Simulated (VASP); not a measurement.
Output of a VASP run:

File OSZICAR:
```
       N       E                     dE             d eps       ncg     rms          rms(c)
DAV:   1     0.662719158932E+01    0.66272E+01   -0.46782E+03   560   0.107E+03
DAV:   2    -0.202693824633E+02   -0.26897E+02   -0.25937E+02   848   0.131E+02
DAV:   3    -0.206934157116E+02   -0.42403E+00   -0.42403E+00   672   0.191E+01
DAV:   4    -0.206951646961E+02   -0.17490E-02   -0.17490E-02   872   0.120E+00
DAV:   5    -0.206951677581E+02   -0.30621E-05   -0.30620E-05   680   0.228E-02    0.568E+00
DAV:   6    -0.195294729072E+02    0.11657E+01   -0.45223E+00   576   0.121E+01    0.224E+00
DAV:   7    -0.194477354379E+02    0.81737E-01   -0.17562E-01   816   0.313E+00    0.128E+00
DAV:   8    -0.194259869112E+02    0.21749E-01   -0.15477E-02   560   0.119E+00    0.138E-01
DAV:   9    -0.194259927333E+02   -0.58221E-05   -0.84833E-05   824   0.998E-02    0.989E-02
DAV:  10    -0.194259974141E+02   -0.46808E-05   -0.26629E-05   664   0.424E-02    0.611E-03
DAV:  11    -0.194259968412E+02    0.57291E-06   -0.15009E-06   456   0.869E-03
   1 F= -.18831416E+02 E0= -.18831416E+02  d E =-.188314E+02
```

**OUTCAR**
```
------------------------ aborting loop because EDIFF is reached ----------------------------------------
  FORCE on cell =-STRESS in cart. coord.  units (eV):
  Direction    XX          YY          ZZ          XY          YZ          ZX
  --------------------------------------------------------------------------------------
  Total        0.5926066      0.5926066      0.5926066      0.0000000      0.0000000     -0.0000000
  in kB       49.8339761     49.8339761     49.8339761      0.0000000      0.0000000     -0.0000000
  external PRESSURE =      -0.1660239 kB  Pullay stress =      50.0000000 kB
  volume of cell :       19.05
      direct lattice vectors                 reciprocal lattice vectors
     0.000000000  2.119859973  2.119859973    -0.235864636  0.235864636  0.235864636
     2.119859973  0.000000000  2.119859973     0.235864636 -0.235864636  0.235864636
     2.119859973  2.119859973  0.000000000     0.235864636  0.235864636 -0.235864636
  FREE ENERGIE OF THE ION-ELECTRON SYSTEM (eV)
  ---------------------------------------------------
  free  energy   TOTEN  =       -19.4259968412 eV

  energy  without entropy=      -19.4259968412  energy(sigma->0) =      -19.42599684
  enthalpy is  TOTEN    =       -18.8314159585 eV   P V=        0.5945808827

 reached required accuracy - stopping structural energy minimisation
```
(Selected blocks of OUTCAR.)

POSCAR:
```
Be2C
1
   -0.0000000000     2.1198599729     2.1198599729
    2.1198599729     0.0000000000     2.1198599729
    2.1198599729     2.1198599729     0.0000000000
Be C
2 1
Direct
  0.2500000000   0.2500000000   0.2500000000
  0.7500000000   0.7500000000   0.7500000000
  0.0000000000   0.0000000000   0.0000000000
```

Task: Reconstruct the remaining input files.

Result: Several could match; the one computed here: the input of the run itself, LDA (Ceperley-Alder, Perdew-Zunger), plane waves, VASP's LDA PAW potentials (set 64).

INCAR:
```
ALGO = Normal
EDIFF = 1E-6
EDIFFG = -0.02
ENCUT = 620
IBRION = 2
ISIF = 3
ISMEAR = 0
LASPH = .True.
LCHARG = .False.
LREAL = .False.
LWAVE = .False.
NELM = 100
NSW = 40
PREC = Accurate
PSTRESS = 50
SIGMA = 0.05
SYSTEM = Be2C
```

KPOINTS:
```
Regular mesh
0
Gamma
 9 9 9
```

POTCAR, in this order: Be C (LDA.64 set). Program: vasp_std.

The compound is Be2C in the antifluorite structure. It was relaxed first under an external pressure of 5 GPa.
